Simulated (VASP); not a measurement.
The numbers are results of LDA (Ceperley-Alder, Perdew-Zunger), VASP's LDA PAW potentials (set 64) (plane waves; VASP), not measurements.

VASP input:

### POSCAR
```
Sn
1
   -2.8883933573     2.8883933573     1.5658518080
    2.8883933573    -2.8883933573     1.5658518080
    2.8883933573     2.8883933573    -1.5658518080
Sn
2
Direct
  0.2500000000   0.7500000000   0.5000000000
  0.0000000000   0.0000000000   0.0000000000
```

KPOINTS:
```
k-points along high-symmetry lines
11
Line-mode
Reciprocal
  0.000000   0.000000   0.000000 ! GAMMA
 -0.000000   0.000000   0.500000 ! X

 -0.000000   0.000000   0.500000 ! X
 -0.500000   0.500000   0.500000 ! M

 -0.500000   0.500000   0.500000 ! M
  0.000000   0.000000   0.000000 ! GAMMA

  0.000000   0.000000   0.000000 ! GAMMA
  0.324380   0.324380  -0.324380 ! Z

 -0.324380   0.675620   0.324380 ! Z_0
 -0.500000   0.500000   0.500000 ! M

 -0.000000   0.000000   0.500000 ! X
  0.250000   0.250000   0.250000 ! P

  0.250000   0.250000   0.250000 ! P
  0.000000   0.500000  -0.000000 ! N

  0.000000   0.500000  -0.000000 ! N
  0.000000   0.000000   0.000000 ! GAMMA
```

**INCAR**
```
SYSTEM=Sn
PREC=Accurate; ENCUT=520; LREAL=.False.
LASPH=.True.; ICHARG=11
EDIFF=1E-7; NELM=100; ALGO=Normal
LMAXMIX=4
ISMEAR=0; SIGMA=0.05
LWAVE=.False.; LCHARG=.False.; LORBIT=11
```

POTCAR, in this order: Sn_d (LDA.64 set). Program: vasp_std. Read from the step before: CHGCAR.

Output

OUTCAR:
```
 ion  position               nearest neighbor table
   1  0.250  0.750  0.500-   2 2.99   2 2.99   2 2.99   2 2.99   2 3.72   2 3.72   2 3.72   2 3.72
  LATTYP: Found a body centered tetragonal cell.
 ALAT       =     5.7767867146
 C/A-ratio  =     0.5421186155
 Subroutine PRICEL returns:
 Original cell was already a primitive cell.
 Subroutine GETGRP returns: Found 16 space group operations
The static configuration has the point symmetry D_2d.
 The point group associated with its full space group is D_4h.
The dynamic configuration has the point symmetry D_2d.
 Subroutine INISYM returns: Found 16 space group operations
   k-points           NKPTS =     88   k-points in BZ     NKDIM =     88   number of bands    NBANDS=     18
   number of dos      NEDOS =    301   number of ions     NIONS =      2
   total plane-waves  NPLWV =  46656
   dimension x,y,z NGX =    36 NGY =   36 NGZ =   36
   dimension x,y,z NGXF=    72 NGYF=   72 NGZF=   72
   ions per type =               2
   PREC   = accura    normal or accurate (medium, high low for compatibility)
   ISTART =      0    job   : 0-new  1-cont  2-samecut
   ICHARG =     11    charge: 1-file 2-atom 10-const
   ISPIN  =      1    spin polarized calculation?
   LNONCOLLINEAR =      F non collinear calculations
   LSORBIT =      F    spin-orbit coupling
   INIWAV =      1    electr: 0-lowe 1-rand  2-diag
   ENCUT  =  520.0 eV  38.22 Ry    6.18 a.u.   8.13  8.13  8.13*2*pi/ulx,y,z
   NELM   =    100;   NELMIN=  2; NELMDL= -5     # of ELM steps
   EDIFF  = 0.1E-06   stopping-criterion for ELM
   LREAL  =      F    real-space projection
   NLSPLINE    = F    spline interpolate recip. space projectors
   LMAXMIX     =    4 max onsite mixed and CHGCAR
   VOSKOWN=      0    Vosko Wilk Nusair interpolation
   EDIFFG = 0.1E-05   stopping-criterion for IOM
   NSW    =      0    number of steps for IOM
   NBLOCK =      1;   KBLOCK =      1    inner block; outer block
   IBRION =     -1    ionic relax: 0-MD 1-quasi-New 2-CG
   NFREE  =      0    steps in history (QN), initial steepest desc. (CG)
   ISIF   =      2    stress and relaxation
   ISYM   =      2    0-nonsym 1-usesym 2-fastsym
   TEIN   =    0.0    initial temperature
   TEBEG  =    0.0;   TEEND  =   0.0 temperature during run
   SMASS  =  -3.00    Nose mass-parameter (am)
   PSTRESS=    0.0 pullay stress
   NELECT =      28.0000    total number of electrons
   EFERMI =   0.00;   METHOD = LEGACY
   ISMEAR =     0;   SIGMA  =   0.05  broadening in eV -4-tet -1-fermi 0-gaus
   IALGO  =     38    algorithm
   LDIAG  =      T    sub-space diagonalisation (order eigenvalues)
   IMIX   =      4    mixing-type and parameters
     AMIX     =   0.40;   BMIX     =  1.00
     AMIX_MAG =   1.60;   BMIX_MAG =  1.00
     AMIN     =   0.10
   GGA     = CA    functional components
   VOSKOWN =     0    Vosko Wilk Nusair interpolation
   LHFCALC =     F    Hartree Fock is set to
   LHFONE  =     F    Hartree Fock one center treatment
   AEXX    =    0.0000 exact exchange contribution
   IVDW    =     0    specifies the selected vdW correction
   LEPSILON=     F    determine dielectric tensor
   LRPA    =     F    only Hartree local field effects (RPA)
  energy-cutoff  :      520.00
  volume of cell :       52.25
      direct lattice vectors                 reciprocal lattice vectors
    -2.888393357  2.888393357  1.565851808     0.000000000  0.173106616  0.319315019
     2.888393357 -2.888393357  1.565851808     0.173106616  0.000000000  0.319315019
     2.888393357  2.888393357 -1.565851808     0.173106616  0.173106616  0.000000000
 k-point     1 :   0.0000 0.0000 0.0000  plane waves:    1389
 k-point     2 :   0.0000 0.0000 0.0500  plane waves:    1407
 k-point     3 :   0.0000 0.0000 0.1000  plane waves:    1401
 k-point     4 :   0.0000 0.0000 0.1500  plane waves:    1399
 k-point     5 :   0.0000 0.0000 0.2000  plane waves:    1415
 k-point     6 :   0.0000 0.0000 0.2500  plane waves:    1403
 k-point     7 :   0.0000 0.0000 0.3000  plane waves:    1405
 k-point     8 :   0.0000 0.0000 0.3500  plane waves:    1401
 k-point     9 :   0.0000 0.0000 0.4000  plane waves:    1397
...
```

OSZICAR:
```
       N       E                     dE             d eps       ncg     rms          rms(c)
DAV:   1     0.203344209333E+03    0.20334E+03   -0.15146E+04  3170   0.250E+03
DAV:   2     0.755650225830E+01   -0.19579E+03   -0.19371E+03  3170   0.457E+02
DAV:   3    -0.104919914141E+02   -0.18048E+02   -0.17884E+02  3698   0.142E+02
DAV:   4    -0.110205014890E+02   -0.52851E+00   -0.52236E+00  3670   0.263E+01
DAV:   5    -0.110408892993E+02   -0.20388E-01   -0.20387E-01  4348   0.469E+00
DAV:   6    -0.110413778457E+02   -0.48855E-03   -0.48854E-03  3802   0.592E-01
DAV:   7    -0.110414028712E+02   -0.25026E-04   -0.25025E-04  4472   0.114E-01
DAV:   8    -0.110414035192E+02   -0.64797E-06   -0.64849E-06  3894   0.146E-02
DAV:   9    -0.110414035246E+02   -0.53983E-08   -0.57145E-08  2500   0.221E-03
   1 F= -.11041404E+02 E0= -.11041251E+02  d E =-.305322E-03
```

### OUTCAR
```
 val. band max:        8.2599881509   @ k =   0.0000   0.0000   0.4500

 cond. band min:       8.3621731225   @ k =   0.1622   0.1622  -0.1622



 k-point     1 :       0.0000    0.0000    0.0000
  band No.  band energies     occupation
      1     -13.4327      2.00000
      2     -13.3425      2.00000
      3     -13.2924      2.00000
      4     -13.2833      2.00000
      5     -13.1040      2.00000
      6     -13.1040      2.00000
      7     -13.0925      2.00000
      8     -13.0925      2.00000
      9     -12.9961      2.00000
     10     -12.8766      2.00000
     11      -3.2600      2.00000
     12       4.5104      2.00000
     13       6.0858      2.00000
     14       6.0858      2.00000
     15      11.1817      0.00000
     16      14.4876      0.00000
     17      14.4876      0.00000
     18      15.3030      0.00000

 k-point     2 :       0.0000    0.0000    0.0500
  band No.  band energies     occupation
      1     -13.4304      2.00000
      2     -13.3429      2.00000
      3     -13.2904      2.00000
      4     -13.2847      2.00000
      5     -13.1051      2.00000
      6     -13.1028      2.00000
      7     -13.0919      2.00000
      8     -13.0916      2.00000
      9     -12.9976      2.00000
     10     -12.8790      2.00000
     11      -3.2369      2.00000
     12       4.2613      2.00000
     13       6.1137      2.00000
     14       6.2897      2.00000
     15      11.2895      0.00000
     16      14.2390      0.00000
     17      14.3491      0.00000
     18      15.3342      0.00000

 k-point     3 :       0.0000    0.0000    0.1000
  band No.  band energies     occupation
      1     -13.4234      2.00000
      2     -13.3441      2.00000
      3     -13.2889      2.00000
      4     -13.2844      2.00000
      5     -13.1085      2.00000
      6     -13.0992      2.00000
      7     -13.0901      2.00000
      8     -13.0891      2.00000
      9     -13.0017      2.00000
     10     -12.8862      2.00000
...
```

The density is held fixed in this step, so its total energy and stress have no physical meaning. Unless said otherwise, spin-orbit coupling is left out, though it shifts the bands of the heavy elements here.

The crystal is Sn in the beta structure. It was relaxed first. It is a metal in this calculation: the lines "val. band max" and "cond. band min" only give the levels next to the Fermi level among the k-points of this path, and their difference is no band gap.
